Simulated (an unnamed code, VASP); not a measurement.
# Cross-check of H9C7 (C wire along [111], 14 atoms a period, H-terminated) between VASP and the unnamed code

One calculation is typed for both programs; each brings its own data sets. How far apart do they land? Of the first pair: The structure shown is the start of the unnamed-code relaxation below; VASP solves that cell, so the two are compared at the walk's first step.

Program: the unnamed code. Level of theory: plane waves, with VASP 6.6.1 beside it; PBE. Results are calculated unless marked as measured.

### Step 1. Set-up

The cell holds 32 atoms: 14 C and 18 H. Cell: a = 11.153 Å, b = 11.827 Å, c = 6.183 Å, α = 90.0°, β = 90.0°, γ = 90.0°. Vacuum lies along a and b. The structure's axis is c.

### Step 2. The unnamed code: relaxation, PBE

The unnamed code runs on its PAW soft_1 files.

The two programs are compared at the cell with which this relaxation starts, whose forces are those of its first step.

The input, input.yaml:

```yaml
crystal:
  lattice:
    - [11.153, 0.0, 0.0]
    - [0.0, 11.827, 0.0]
    - [0.0, 0.0, 6.183421383]
  atoms:
    - { symbol: C, position: [0.386844452, 0.438375693, 0.0] }
    - { symbol: C, position: [0.613184558, 0.438375693, 0.0] }
    - { symbol: C, position: [0.386844452, 0.438375693, 0.25] }
    - { symbol: C, position: [0.500014505, 0.623221351, 0.25] }
    - { symbol: C, position: [0.613184558, 0.438375693, 0.25] }
    - { symbol: H, position: [0.304850713, 0.606247466, 0.272956835] }
    - { symbol: H, position: [0.500014505, 0.287477805, 0.272956835] }
    - { symbol: H, position: [0.695178297, 0.606247466, 0.272956835] }
    - { symbol: H, position: [0.304850713, 0.393734359, 0.310376499] }
    - { symbol: H, position: [0.500014505, 0.71250402, 0.310376499] }
    - { symbol: H, position: [0.695178297, 0.393734359, 0.310376499] }
    - { symbol: C, position: [0.386844452, 0.561606132, 0.333333333] }
    - { symbol: C, position: [0.500014505, 0.376760474, 0.333333333] }
    - { symbol: C, position: [0.613184558, 0.561606132, 0.333333333] }
    - { symbol: C, position: [0.386844452, 0.561606132, 0.583333333] }
    - { symbol: C, position: [0.500014505, 0.376760474, 0.583333333] }
    - { symbol: C, position: [0.613184558, 0.561606132, 0.583333333] }
    - { symbol: H, position: [0.304850713, 0.516964797, 0.643709832] }
    - { symbol: H, position: [0.386844452, 0.650888801, 0.643709832] }
    - { symbol: H, position: [0.418020766, 0.33211914, 0.643709832] }
    - { symbol: H, position: [0.582008244, 0.33211914, 0.643709832] }
    - { symbol: H, position: [0.613184558, 0.650888801, 0.643709832] }
    - { symbol: H, position: [0.695178297, 0.516964797, 0.643709832] }
    - { symbol: C, position: [0.500014505, 0.499990913, 0.666666667] }
    - { symbol: C, position: [0.500014505, 0.499990913, 0.916666667] }
    - { symbol: H, position: [0.304850713, 0.483017028, 0.939623501] }
    - { symbol: H, position: [0.386844452, 0.349093024, 0.939623501] }
    - { symbol: H, position: [0.418020766, 0.667862686, 0.939623501] }
    - { symbol: H, position: [0.582008244, 0.667862686, 0.939623501] }
    - { symbol: H, position: [0.613184558, 0.349093024, 0.939623501] }
    - { symbol: H, position: [0.695178297, 0.483017028, 0.939623501] }
    - { symbol: C, position: [0.500014505, 0.623221351, 0.0] }
kpoints:
  mp_grid: { grid: [1, 1, 13] }
scf:
  occupations: { method: fermi_dirac, width: 0.05 }
hamiltonian:
  xc: pbe
  pseudopotentials: { kind: paw, paw: { folder: soft_1 } }
relax:
  cell: { fix: [a, b, alpha, beta, gamma] }
  max_steps: 45
  f_tol: 0.03
```

Run with:

```bash
$ dft run input.yaml --threads 4 --pin off --max-ram 16384MiB --backend cpu --events-out ev --progress --plain --runs-dir out
```

Numbers of over 12 decimals in the logs are rounded to 6 here.

The program printed:

```text
Engine: dft, x86_64-unknown-linux-gnu
Pseudopotentials: kind: paw
Pseudopotential: C, paw, valence charge 4, recommended cutoff 420 eV (normal), soft_1/C.paw
Pseudopotential: H, paw, valence charge 1, recommended cutoff 420 eV (normal), soft_1/H.paw
Functional definition: PBE
  parameter kappa = 0.804
  parameter beta = 0.066725
  exchange = pbe_x(kappa = kappa, mu = beta*pi^2/3)
  correlation = pbe_c(beta = beta)
Crystal: 32 atoms, lattice volume = 815.634 Å³
Basis set: ecut = 420 eV, 15943 PW (Γ), exchange–correlation on 150×160×90 points (8 copies of the dense FFT grid, shifted against one another)
Bands: 69, of which v1, the nominal top of the filled ones, is band 37 counted from 1 (36 counted from 0)
Symmetry: 4 space group operations
Space group: P2/m (ITA 10), of the structure as read, at distance tolerance 9.3e-5 Å
k-points: 7 of 13
Non-local potential: C, projectors of the file, l = 0: 2, l = 1: 2, l = 2: 1
Non-local potential: H, projectors of the file, l = 0: 2, l = 1: 1
PAW form: soft (Blöchl's): semilocal exchange-correlation on the pseudo side does not see the compensation charge
PAW one-centre angular grid: C, 110 points (default); XC on 64 Gauss nodes
PAW one-centre angular grid: H, 110 points (default); XC on 64 Gauss nodes
Initial density: superposition of atomic densities (neutral atoms: chi_scale 0, normalization atom)
Initial wavefunctions: pseudopotential atomic-orbital guess
Functional: x = pbe(κ = 0.804, μ = 0.219515), c = pbe(β = 0.066725)
SCF iter   1: F=—  HF=-3817.142929 eV  |F-HF|=—  |Δ(HF+E_count)|=         —  Δρ=6.60e-2  dr2=4.37e1  ethr=3.10e-3  ⟨swp⟩=8.7  Hψ=2735  notcnv=0  defer=37
preconditioner: auto → Resta (q_TF=auto, 1.829 Å⁻¹)  ε∞=1.4  [insulator: Δε(μ)=8.661 eV  Ē_g=16.770 eV  σ=0.050 eV  W_gap=1.00  n_scr=78 (ndim 8)  ℏωp=11.2 eV  f_vac=0.640  D(μ)=0.00/eV (n_scr^D=0)  ε∞_Penn≈1.4  vacuum switching on, ρ_ref=2.0e-2 e/Å³]
SCF iter   2: F=—  HF=-3803.386052 eV  |F-HF|=—  |Δ(HF+E_count)|=    1.38e1  Δρ=2.99e-2  dr2=4.61e0  ethr=3.10e-3  ⟨swp⟩=4.0  Hψ=1061  notcnv=0  defer=182
SCF iter   3: F=—  HF=-3802.182437 eV  |F-HF|=—  |Δ(HF+E_count)|=    1.20e0  Δρ=1.03e-2  dr2=6.46e-1  ethr=3.10e-3  ⟨swp⟩=2.0  Hψ=631  notcnv=0  defer=182
SCF iter   4: F=—  HF=-3802.031592 eV  |F-HF|=—  |Δ(HF+E_count)|=   1.51e-1  Δρ=1.70e-3  dr2=2.48e-2  ethr=8.73e-4  ⟨swp⟩=3.4  Hψ=743  notcnv=0  defer=184
SCF iter   5: F=—  HF=-3802.029406 eV  |F-HF|=—  |Δ(HF+E_count)|=   2.19e-3  Δρ=5.50e-4  dr2=1.93e-3  ethr=3.35e-5  ⟨swp⟩=2.1  Hψ=551  notcnv=0  defer=184
SCF iter   6: F=—  HF=-3802.029647 eV  |F-HF|=—  |Δ(HF+E_count)|=   2.40e-4  Δρ=1.78e-4  dr2=1.05e-4  ethr=2.61e-6  ⟨swp⟩=2.0  Hψ=539  notcnv=0  defer=184
SCF iter   7: F=—  HF=-3802.029812 eV  |F-HF|=—  |Δ(HF+E_count)|=   1.65e-4  Δρ=2.39e-5  dr2=4.06e-6  ethr=1.41e-7  ⟨swp⟩=2.0  Hψ=558  notcnv=0  defer=184
SCF iter   8: F=—  HF=-3802.029693 eV  |F-HF|=—  |Δ(HF+E_count)|=   1.19e-4  Δρ=3.70e-6  dr2=1.21e-7  ethr=5.49e-9  ⟨swp⟩=2.0  Hψ=702  notcnv=0  defer=184
SCF iter   9: F=-3802.029693 eV  HF=-3802.029693 eV  |F-HF|=4.98e-8  |Δ(HF+E_count)|=   7.25e-8  Δρ=2.23e-6  dr2=6.12e-8  ethr=1.35e-10  ⟨swp⟩=5.0  Hψ=1388  notcnv=0
SCF 1 converged in 9 iterations: F = -3802.029693 eV  dr2 = 6.12e-8
  greatest PAW one-centre occupation: 0.651 electrons in one spin orbital (limit 2), on the C atom at site 31 (counted from 0), in its partial waves of l = 0
relax step   1: F+E_penalty+E_count = -3802.02969319 eV  Δ(F+E_penalty+E_count) = +0.000e0 eV  max|allowed force component| = 6.348e-1 eV/Å  Δτ_max = 0.0000 Å  P = -0.591 GPa  Ω = 815.634 Å³  fix = [a, b, alpha, beta, gamma]  reactions: a -1.423, b -1.427 GPa; alpha -0.001 GPa/rad  (9 SCF iters, dr2 threshold 1.00e-7 eV, accepted)
[...]
relax step   7: F+E_penalty+E_count = -3802.45168601 eV  Δ(F+E_penalty+E_count) = +9.566e-5 eV  max|allowed force component| = 4.582e-3 eV/Å  Δτ_max = 0.0018 Å  P = +0.003 GPa  Ω = 839.159 Å³  energy of the carried Pulay correction = -3.554e-4 eV  fix = [a, b, alpha, beta, gamma]  reactions: a +0.003, b +0.001 GPa; alpha -0.000 GPa/rad  (6 SCF iters, dr2 threshold 9.68e-9 eV, accepted)
[...]
relax step   8: F+E_penalty+E_count = -3802.45208704 eV  Δ(F+E_penalty+E_count) = -4.010e-4 eV  max|allowed force component| = 4.645e-3 eV/Å  Δτ_max = 0.0000 Å  P = +0.004 GPa  Ω = 839.159 Å³  fix = [a, b, alpha, beta, gamma]  reactions: a +0.003, b +0.001 GPa; alpha -0.000 GPa/rad  stress off target by 6.83e-3 GPa on what of the cell is left free  SCF on the basis re-selected at this cell (its energy is not comparable with the rows above)  (5 SCF iters)
basis re-selected at this cell: Δ(F+E_penalty+E_count) = -4.010e-4 eV, ΔP = +0.000 GPa vs the last step (what re-selecting the basis moved, of the pressure what is left beyond the Pulay correction that the steps carried, after the strain that the cell walked since its last selection, with what the two solves' SCF thresholds leave and, on support functions, any second-order correction that the steps lacked; it is no m [...]
SCF converged after 5 iterations
Free energy (F): -3802.452087 eV
Harris-Foulkes:  -3802.452087 eV  (|F-HF|=9.63e-8)
Internal energy: -3802.452087 eV  (E = F + TS)
E sigma→0 (E₀):  -3802.452087 eV
Fermi energy:    -1.571601 eV
--- Per-component energies (eV) ---
  E_band       = -717.843676
  E_kinetic    = 1497.881617
  E_local      = -15918.365853  (includes V_loc(G=0)·N_el)
  E_nonlocal   = 333.326545
  E_hartree    = 7260.090087
  E_xc         = -825.789455
  E_vxc        = -1027.285163  (∫ρ·V_xc dr)
  E_paw        = -1412.071516  (= ΣΔE_a)
  E_vpaw       = -123.561903  (= ΣTr[D̂ρ^β])
  E_aug_tail   = -0.019521  (compensation charges beyond the density's cutoff)
  E_ewald      = 5262.496009
  E_smearing   = -0.000000  (= −TS)
  E_closure    = 0.000000  (closes the sum)
  Σ components = -3802.452087   (vs F -3802.452087, Δ=0.00e0)
--- Forces (eV/Å), atoms counted from 1 ---
  atom   1  C      0.00208177     0.00119114    -0.00464536
  atom   2  C     -0.00208177     0.00119114    -0.00464536
  atom   3  C     -0.00086540    -0.00053474     0.00427843
  atom   4  C     -0.00000000     0.00101791     0.00428775
  atom   5  C      0.00086540    -0.00053474     0.00427843
  atom   6  H     -0.00046030     0.00027206     0.00092563
  atom   7  H      0.00000000    -0.00051700     0.00094243
  atom   8  H      0.00046030     0.00027206     0.00092563
  atom   9  H     -0.00046030    -0.00027206    -0.00092563
  atom  10  H      0.00000000     0.00051700    -0.00094243
  atom  11  H      0.00046030    -0.00027206    -0.00092563
  atom  12  C     -0.00086540     0.00053474    -0.00427843
  atom  13  C     -0.00000000    -0.00101791    -0.00428775
  atom  14  C      0.00086540     0.00053474    -0.00427843
  atom  15  C      0.00208177    -0.00119114     0.00464536
  atom  16  C      0.00000000     0.00240264     0.00463688
  atom  17  C     -0.00208177    -0.00119114     0.00464536
  atom  18  H     -0.00016644     0.00015853    -0.00070683
  atom  19  H     -0.00022631     0.00005282    -0.00072376
  atom  20  H      0.00005450    -0.00023390    -0.00070428
  atom  21  H     -0.00005450    -0.00023390    -0.00070428
  atom  22  H      0.00022631     0.00005282    -0.00072376
  atom  23  H      0.00016644     0.00015853    -0.00070683
  atom  24  C      0.00000000     0.00001823    -0.00139521
  atom  25  C     -0.00000000    -0.00001823     0.00139521
  atom  26  H     -0.00016644    -0.00015853     0.00070683
  atom  27  H     -0.00022631    -0.00005282     0.00072376
  atom  28  H      0.00005450     0.00023390     0.00070428
  atom  29  H     -0.00005450     0.00023390     0.00070428
  atom  30  H      0.00022631    -0.00005282     0.00072376
  atom  31  H      0.00016644    -0.00015853     0.00070683
  atom  32  C      0.00000000    -0.00240264    -0.00463688
  max |Σ_I F_I| component: 8.67e-19 eV/Å
--- Stress (GPa, compression-positive) ---
        0.002806       0.000000       0.000000
        0.000000       0.001368       0.000179
        0.000000       0.000181       0.006829
  P = ⅓ Tr σ = 0.0037 GPa (0.037 kbar)
--- Relaxed structure (6 steps of the walk, 6 accepted, 2 SCFs on fresh bases) ---
  F+E_penalty+E_count = -3802.45208704 eV   max|allowed force component| = 4.645e-3 eV/Å   (the final SCF, on the basis selected at the relaxed cell)
  cell:  # Å, volume = 839.1587 Å³
    - [11.153, 0.0, 0.0]
    - [0.0, 11.827, 0]
    - [0.0, 0, 6.361768]
  atoms:
    - { symbol: C, position: [0.388254, 0.439155, 0.00705008] }
    - { symbol: C, position: [0.611775, 0.439155, 0.00705008] }
    - { symbol: C, position: [0.388334, 0.439194, 0.248394] }
    - { symbol: C, position: [0.500014505, 0.621608, 0.248401] }
    - { symbol: C, position: [0.611695, 0.439194, 0.248394] }
    - { symbol: H, position: [0.307210, 0.604964, 0.278673] }
    - { symbol: H, position: [0.500014505, 0.290057, 0.278667] }
    - { symbol: H, position: [0.692819, 0.604964, 0.278673] }
    - { symbol: H, position: [0.307210, 0.395036, 0.304660] }
    - { symbol: H, position: [0.500014505, 0.709943, 0.304667] }
    - { symbol: H, position: [0.692819, 0.395036, 0.304660] }
    - { symbol: C, position: [0.388334, 0.560806, 0.334939] }
    - { symbol: C, position: [0.500014505, 0.378392, 0.334932] }
    - { symbol: C, position: [0.611695, 0.560806, 0.334939] }
    - { symbol: C, position: [0.388254, 0.560845, 0.576283] }
    - { symbol: C, position: [0.500014505, 0.378307, 0.576280] }
    - { symbol: C, position: [0.611775, 0.560845, 0.576283] }
    - { symbol: H, position: [0.305779, 0.519440, 0.632052] }
    - { symbol: H, position: [0.385035, 0.648902, 0.632064] }
    - { symbol: H, position: [0.420754, 0.331651, 0.632055] }
    - { symbol: H, position: [0.579275, 0.331651, 0.632055] }
    - { symbol: H, position: [0.614994, 0.648902, 0.632064] }
    - { symbol: H, position: [0.694250, 0.519440, 0.632052] }
    - { symbol: C, position: [0.500014505, 0.500001, 0.666791] }
    - { symbol: C, position: [0.500014505, 0.499999, 0.916542] }
    - { symbol: H, position: [0.305779, 0.480560, 0.951281] }
    - { symbol: H, position: [0.385035, 0.351098, 0.951270] }
    - { symbol: H, position: [0.420754, 0.668349, 0.951278] }
    - { symbol: H, position: [0.579275, 0.668349, 0.951278] }
    - { symbol: H, position: [0.614994, 0.351098, 0.951270] }
    - { symbol: H, position: [0.694250, 0.480560, 0.951281] }
    - { symbol: C, position: [0.500014505, 0.621693, 0.00705375] }
```

The job ended after 46 s (4 threads of AMD EPYC 7R13 (Zen 3), shared host; peak memory 1.7 GiB).

In the SCF lines HF is the Harris–Foulkes energy and dr2 the Hartree energy of the density residual, in eV; the loop may stop once dr2 is under the threshold and the program's other checks hold. Hψ counts applications of the Hamiltonian.

### Step 3. VASP: single point, PBE, start cell, pair 1

The same cell, functional, mesh and smearing now go to VASP, with its own data sets.

Lines of VASP's logs that name or quote its potential files are left out.

The input, INCAR:

```
SYSTEM = H9C7
PREC = Accurate
ENCUT = 520
EDIFF = 1E-06
NELM = 120
ISMEAR = -1
SIGMA = 0.05
LREAL = Auto
ALGO = Normal
GGA = PE
NBANDS = 60
LORBIT = 11
LWAVE = .FALSE.
LCHARG = .FALSE.
ISIF = 2
LASPH = .TRUE.
GGA_COMPAT = .FALSE.
EFERMI = MIDGAP
KPAR = 4
```

The input, POSCAR:

```
H9C7
1.0
   11.1530000000      0.0000000000      0.0000000000
    0.0000000000     11.8270000000      0.0000000000
    0.0000000000      0.0000000000      6.1834210000
C H
14 18
Direct
    0.3868299561      0.4383847975      0.0000000000
    0.6131700439      0.4383847975      0.0000000000
    0.3868299561      0.4383847975      0.2500000405
    0.5000000000      0.6232304050      0.2500000405
    0.6131700439      0.4383847975      0.2500000405
    0.3868299561      0.5616152025      0.3333333603
    0.5000000000      0.3767695950      0.3333333603
    0.6131700439      0.5616152025      0.3333333603
    0.3868299561      0.5616152025      0.5833334007
    0.5000000000      0.3767695950      0.5833334007
    0.6131700439      0.5616152025      0.5833334007
    0.5000000000      0.5000000000      0.6666667206
    0.5000000000      0.5000000000      0.9166666801
    0.5000000000      0.6232304050      0.0000000000
    0.3048361875      0.6062565317      0.2729568309
    0.5000000000      0.2874868521      0.2729568309
    0.6951638124      0.6062565317      0.2729568309
    0.3048361875      0.3937434683      0.3103765699
    0.5000000000      0.7125131479      0.3103765699
    0.6951638124      0.3937434683      0.3103765699
    0.3048361875      0.5169738733      0.6437098493
    0.3868299561      0.6508978608      0.6437098493
    0.4180062764      0.3321282658      0.6437098493
    0.5819937236      0.3321282658      0.6437098493
    0.6131700439      0.6508978608      0.6437098493
    0.6951638124      0.5169738733      0.6437098493
    0.3048361875      0.4830261267      0.9396235514
    0.3868299561      0.3491021392      0.9396235514
    0.4180062764      0.6678717342      0.9396235514
    0.5819937236      0.6678717342      0.9396235514
    0.6131700439      0.3491021392      0.9396235514
    0.6951638124      0.4830261267      0.9396235514
```

The input, KPOINTS:

```
Automatic mesh
0
Gamma
1 1 13
0 0 0
```

The projector-augmented-wave data sets are C and H (PBE family, release 64).

Run with:

```bash
$ mpirun -np 4 vasp_std
```

The program printed:

```text
[banner, memory and clock lines left out]
running    4 mpi-ranks, on    1 nodes
[...]
LDA part: xc-table for (Slater+PW92), standard interpolation
 POSCAR, INCAR and KPOINTS ok, starting setup
[...]
entering main loop
       N       E                     dE             d eps       ncg     rms          rms(c)
DAV:   1     0.527289075809E+03    0.52729E+03   -0.26802E+04   864   0.926E+02
DAV:   2    -0.103857829123E+03   -0.63115E+03   -0.59799E+03  1216   0.216E+02
DAV:   3    -0.205667598567E+03   -0.10181E+03   -0.10121E+03  1072   0.905E+01
DAV:   4    -0.209285841661E+03   -0.36182E+01   -0.36096E+01  1176   0.214E+01
[...]
DAV:  20    -0.193246745814E+03   -0.12118E-04   -0.15409E-06   808   0.335E-03    0.690E-04
DAV:  21    -0.193246747142E+03   -0.13274E-05   -0.27951E-07   880   0.153E-03    0.303E-04
DAV:  22    -0.193246747848E+03   -0.70605E-06   -0.80263E-08   720   0.896E-04
   1 F= -.19324675E+03 E0= -.19324675E+03  d E =-.122529E-19
```

Hardware: 4 MPI ranks of Intel Xeon Platinum 8259CL at 2.50GHz (Skylake/Cascade Lake), shared host.

OUTCAR, selected parts (step 3):

```text
  Total       -7.0946778     -7.1715815      5.5451308      0.0000000      0.0044246      0.0000000
  in kB      -13.9363212    -14.0873857     10.8924924      0.0000000      0.0086915      0.0000000
  external PRESSURE =      -5.7104048 kB  Pullay stress =       0.0000000 kB

 POSITION                                       TOTAL-FORCE (eV/Angst)
 -----------------------------------------------------------------------------------
      4.31431      5.18478      0.00000        -0.145991     -0.084318      0.538518
      6.83869      5.18478      0.00000         0.145991     -0.084318      0.538518
      4.31431      5.18478      1.54586        -0.191088     -0.114313     -0.500509
      5.57650      7.37095      1.54586         0.000000      0.217088     -0.498609
      6.83869      5.18478      1.54586         0.191088     -0.114313     -0.500509
      4.31431      6.64222      2.06114        -0.191088      0.114313      0.500509
      5.57650      4.45605      2.06114         0.000000     -0.217088      0.498609
      6.83869      6.64222      2.06114         0.191088      0.114313      0.500509
      4.31431      6.64222      3.60700        -0.145991      0.084318     -0.538518
      5.57650      4.45605      3.60700         0.000000     -0.164678     -0.537323
      6.83869      6.64222      3.60700         0.145991      0.084318     -0.538518
      5.57650      5.91350      4.12228         0.000000      0.000283      0.222121
      5.57650      5.91350      5.66814         0.000000     -0.000283     -0.222121
      5.57650      7.37095      0.00000         0.000000      0.164678      0.537323
[...]
-----------------------------------------------------------------------------------
    total drift:                                0.000000      0.000000     -0.000001

  FREE ENERGIE OF THE ION-ELECTRON SYSTEM (eV)
  ---------------------------------------------------
  free  energy   TOTEN  =      -193.2467478477 eV

  energy  without entropy=     -193.2467478477  energy(sigma->0) =     -193.24674785

[... 3 further parts left out ...]
[key lines of the parts left out:]
E-fermi :  -1.8463
```

### Step 4. Differences

Known differences besides the potentials themselves: the cutoff is 420 eV in the unnamed code and 520 eV in VASP (PREC = Accurate, projectors in real space). Total energies have different zeros and are not compared.

Forces on 10 of the 32 atoms, those with the largest forces and the largest differences (eV/Å; atoms numbered as in POSCAR):

```csv
atom,"unnamed code x, y, z","VASP x, y, z"
H16,"0.000, 0.463, 0.117","0.000, 0.439, 0.109"
H17,"-0.402, -0.232, 0.118","-0.381, -0.220, 0.110"
H19,"0.000, -0.463, -0.117","0.000, -0.439, -0.109"
H21,"0.459, 0.468, -0.285","0.439, 0.457, -0.277"
H23,"0.635, 0.164, -0.285","0.615, 0.151, -0.277"
H24,"-0.635, 0.164, -0.285","-0.615, 0.151, -0.277"
H26,"-0.459, 0.468, -0.285","-0.439, 0.457, -0.277"
H27,"0.459, -0.468, 0.285","0.439, -0.457, 0.277"
H30,"-0.635, -0.164, 0.285","-0.615, -0.151, 0.277"
H32,"-0.459, -0.468, 0.285","-0.439, -0.457, 0.277"
```

The forces differ by 11 meV/Å r.m.s., which is 3.3 % of the r.m.s. force of 0.335 eV/Å (both taken over all components).

### Step 5. The unnamed code: relaxation, PBE

This run makes the geometry at which the two programs are then compared. The cell compared in this pair holds 839.16 Å³, against 815.63 Å³ for the pair before.

The structure compared here is the end of the unnamed-code relaxation.

This is the run of step 2 again, met here at its other cell.

(Continued in part 2 of 2.)

[Lines on the potential files, build, host, timing and source positions are cut from VASP's logs without a mark.]

[Logs are printed without paths, hosts, clocks, repeated set-up lines and the standing remarks that a program may print on its own settings, such as how far it seeks lower states.]

[Hosts, paths, dates, database ids (printed as entryN), source tags and the programs' standing remarks are cut or masked in the printed files.]

[VASP runs that did not converge can be left out without a line of their own.]
